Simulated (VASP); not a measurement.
Method: PBE GGA with D4 dispersion, VASP's PBE PAW potentials (set 64) (plane waves; VASP).

A VASP calculation is set up with these files.

### KPOINTS
```
Automatic mesh
0
Gamma
13 13 13
0 0 0
```

**POSCAR**
```
TiN
1.0
  0.0000000000   2.1200000000   2.1200000000
  2.1200000000   0.0000000000   2.1200000000
  2.1200000000   2.1200000000   0.0000000000
Ti N
1 1
direct
  0.0000000000   0.0000000000   0.0000000000
  0.5000000000   0.5000000000   0.5000000000
```

### INCAR
```
! general
SYSTEM   =  TiN
PREC     =  Accurate
ENCUT    =  520
LREAL    =  .False.
LASPH    =  .True.

! electronic loop
EDIFF    =  1E-6
NELM     =  100
ALGO     =  Normal
LMAXMIX  =  4

! smearing
ISMEAR   =  1
SIGMA    =  0.1

! functional
GGA      =  PE
IVDW     =  13

! ions
IBRION   =  2
NSW      =  60
ISIF     =  3
EDIFFG   =  -0.01

! output
LWAVE    =  .False.
LCHARG   =  .False.
```

POTCAR, in this order: Ti_sv N (PBE.64 set). Program: vasp_std.

The resulting files:

**OSZICAR**
```
       N       E                     dE             d eps       ncg     rms          rms(c)
DAV:   1     0.143159958710E+03    0.14316E+03   -0.90849E+03  2016   0.171E+03
DAV:   2    -0.116419864068E+02   -0.15480E+03   -0.14860E+03  2148   0.419E+02
DAV:   3    -0.241643510551E+02   -0.12522E+02   -0.12194E+02  2488   0.116E+02
DAV:   4    -0.247877631129E+02   -0.62341E+00   -0.62137E+00  2752   0.247E+01
DAV:   5    -0.248071601001E+02   -0.19397E-01   -0.19395E-01  2692   0.372E+00    0.185E+01
DAV:   6    -0.199531401050E+02    0.48540E+01   -0.31719E+01  2464   0.714E+01    0.667E+00
DAV:   7    -0.196685338880E+02    0.28461E+00   -0.34015E+00  2388   0.236E+01    0.487E+00
DAV:   8    -0.197246214354E+02   -0.56088E-01   -0.10017E+00  2196   0.145E+01    0.341E+00
DAV:   9    -0.196432303678E+02    0.81391E-01   -0.21353E-01  2176   0.714E+00    0.113E+00
DAV:  10    -0.196388526614E+02    0.43777E-02   -0.70259E-02  2188   0.394E+00    0.502E-01
DAV:  11    -0.196375526824E+02    0.13000E-02   -0.65952E-03  2324   0.111E+00    0.143E-01
DAV:  12    -0.196374520368E+02    0.10065E-03   -0.10905E-03  2692   0.529E-01    0.420E-02
DAV:  13    -0.196374400872E+02    0.11950E-04   -0.16898E-04  2580   0.191E-01    0.143E-02
DAV:  14    -0.196374393719E+02    0.71528E-06   -0.73560E-06  2360   0.369E-02
   1 F= -.20276727E+02 E0= -.20276491E+02  d E =-.202767E+02
       N       E                     dE             d eps       ncg     rms          rms(c)
DAV:   1    -0.199070031059E+02   -0.26956E+00   -0.82505E+00  2024   0.464E+01    0.551E+00
DAV:   2    -0.196175841482E+02    0.28942E+00   -0.10058E+00  2096   0.170E+01    0.153E+00
DAV:   3    -0.195836216242E+02    0.33963E-01   -0.19482E-01  2412   0.399E+00    0.480E-01
DAV:   4    -0.195854541630E+02   -0.18325E-02   -0.54521E-02  2180   0.277E+00    0.372E-01
DAV:   5    -0.195898282200E+02   -0.43741E-02   -0.84009E-03  3084   0.945E-01    0.208E-01
DAV:   6    -0.195910408242E+02   -0.12126E-02   -0.12822E-03  2100   0.364E-01    0.242E-01
DAV:   7    -0.195931732429E+02   -0.21324E-02   -0.38536E-03  3056   0.612E-01    0.277E-02
DAV:   8    -0.195931937089E+02   -0.20466E-04   -0.39510E-04  2548   0.151E-01    0.236E-02
DAV:   9    -0.195931971581E+02   -0.34492E-05   -0.13960E-05  2516   0.341E-02    0.229E-02
DAV:  10    -0.195931963024E+02    0.85571E-06   -0.12945E-06  1408   0.124E-02
   2 F= -.20270568E+02 E0= -.20270302E+02  d E =0.615865E-02
       N       E                     dE             d eps       ncg     rms          rms(c)
DAV:   1    -0.197478916052E+02   -0.15469E+00   -0.31317E+00  2024   0.295E+01    0.344E+00
DAV:   2    -0.196383852260E+02    0.10951E+00   -0.46989E-01  2148   0.111E+01    0.946E-01
DAV:   3    -0.196245782069E+02    0.13807E-01   -0.85431E-02  2400   0.271E+00    0.342E-01
DAV:   4    -0.196253347681E+02   -0.75656E-03   -0.24449E-02  2116   0.180E+00    0.220E-01
DAV:   5    -0.196271484298E+02   -0.18137E-02   -0.33001E-03  3124   0.559E-01    0.148E-01
DAV:   6    -0.196274617873E+02   -0.31336E-03   -0.23792E-04  2220   0.127E-01    0.137E-01
DAV:   7    -0.196285619389E+02   -0.11002E-02   -0.18708E-03  2568   0.363E-01    0.345E-02
DAV:   8    -0.196285807834E+02   -0.18844E-04   -0.40996E-04  2572   0.164E-01    0.226E-02
DAV:   9    -0.196285949333E+02   -0.14150E-04   -0.28414E-05  2824   0.378E-02    0.182E-02
DAV:  10    -0.196285956124E+02   -0.67903E-06   -0.74001E-06  2320   0.242E-02
   3 F= -.20282336E+02 E0= -.20282089E+02  d E =-.560891E-02
       N       E                     dE             d eps       ncg     rms          rms(c)
DAV:   1    -0.196280684440E+02    0.52649E-03   -0.24159E-03  2024   0.803E-01    0.979E-02
DAV:   2    -0.196279775385E+02    0.90906E-04   -0.35333E-04  2176   0.307E-01    0.275E-02
DAV:   3    -0.196279660997E+02    0.11439E-04   -0.66308E-05  2348   0.744E-02    0.102E-02
DAV:   4    -0.196279662983E+02   -0.19861E-06   -0.19594E-05  2152   0.520E-02    0.606E-03
DAV:   5    -0.196279679924E+02   -0.16941E-05   -0.26220E-06  2132   0.167E-02    0.346E-03
DAV:   6    -0.196279684756E+02   -0.48327E-06   -0.52896E-07  1016   0.657E-03
   4 F= -.20282355E+02 E0= -.20282108E+02  d E =-.562866E-02
```

File OUTCAR:
```
------------------------ aborting loop because EDIFF is reached ----------------------------------------
  Edisp (eV):   -0.65439
  FORCE on cell =-STRESS in cart. coord.  units (eV):
  Direction    XX          YY          ZZ          XY          YZ          ZX
  --------------------------------------------------------------------------------------
  Total      -0.01521    -0.01521    -0.01521     0.00000     0.00000     0.00000
  in kB      -1.30201    -1.30201    -1.30201     0.00000     0.00000     0.00000
  external pressure =       -1.30 kB  Pullay stress =        0.00 kB
  volume of cell :       18.71
      direct lattice vectors                 reciprocal lattice vectors
     0.000000000  2.107189524  2.107189524    -0.237282880  0.237282880  0.237282880
     2.107189524  0.000000000  2.107189524     0.237282880 -0.237282880  0.237282880
     2.107189524  2.107189524 -0.000000000     0.237282880  0.237282880 -0.237282880
 POSITION                                       TOTAL-FORCE (eV/Angst)
 -----------------------------------------------------------------------------------
      0.00000      0.00000      0.00000         0.000000     -0.000000     -0.000000
      2.10719      2.10719      2.10719        -0.000000      0.000000      0.000000
 -----------------------------------------------------------------------------------
    total drift:                                0.000000     -0.000000     -0.000000
  FREE ENERGIE OF THE ION-ELECTRON SYSTEM (eV)
  ---------------------------------------------------
  free  energy   TOTEN  =       -20.2823553667 eV

  energy  without entropy=      -20.2816127808  energy(sigma->0) =      -20.28210784

 reached required accuracy - stopping structural energy minimisation
```
(Selected blocks of OUTCAR.)

CONTCAR:
```
TiN
   1.00000000000000
     0.0000000000000000    2.1071895243754515    2.1071895243754515
     2.1071895243754515    0.0000000000000000    2.1071895243754515
     2.1071895243754515    2.1071895243754515   -0.0000000000000000
  Ti              N
     1     1
Direct
     0.0000000000000000    0.0000000000000000    0.0000000000000000
     0.5000000000000000    0.5000000000000000    0.5000000000000000
```

OUTCAR:
```
 val. band max:       11.7670582661   @ k =  -0.1538   0.1538   0.0000

 cond. band min:      11.7726280235   @ k =  -0.3077   0.4615   0.1538


 Fermi energy:        11.7673945219

 k-point     1 :       0.0000    0.0000    0.0000
  band No.  band energies     occupation
      1     -46.1261      2.00000
      2     -22.0915      2.00000
      3     -22.0915      2.00000
      4     -22.0915      2.00000
      5      -5.5091      2.00000
      6       9.6426      2.00000
      7       9.6426      2.00000
      8       9.6426      2.00000
      9      11.0837      2.00000
     10      11.0837      2.00000
     11      11.0837      2.00000
     12      12.3115     -0.00000

 k-point     2 :       0.0769    0.0000    0.0000
  band No.  band energies     occupation
      1     -46.1201      2.00000
      2     -22.1332      2.00000
      3     -22.0949      2.00000
      4     -22.0949      2.00000
      5      -5.3901      2.00000
      6       8.9957      2.00000
      7       9.1582      2.00000
      8       9.1582      2.00000
      9      11.2521      2.00000
     10      11.2521      2.00000
     11      11.4074      2.00000
     12      12.8256     -0.00000

 k-point     3 :       0.1538    0.0000    0.0000
  band No.  band energies     occupation
      1     -46.1035      2.00000
      2     -22.2473      2.00000
      3     -22.1044      2.00000
      4     -22.1044      2.00000
      5      -5.0508      2.00000
      6       7.7611      2.00000
      7       8.3018      2.00000
      8       8.3018      2.00000
      9      11.5977      2.03736
     10      11.5977      2.03736
     11      11.8581     -0.02504
     12      13.9032      0.00000

 k-point     4 :       0.2308    0.0000    0.0000
  band No.  band energies     occupation
      1     -46.0799      2.00000
      2     -22.4047      2.00000
      3     -22.1176      2.00000
      4     -22.1176      2.00000
      5      -4.5419      2.00000
      6       6.4198      2.00000
...
```

The compound is TiN in the rock salt structure. This run relaxes it. Symmetry was kept, so distortions that lower it aren't found. The electron count is odd and the run is not spin-polarised, which forces a metal.
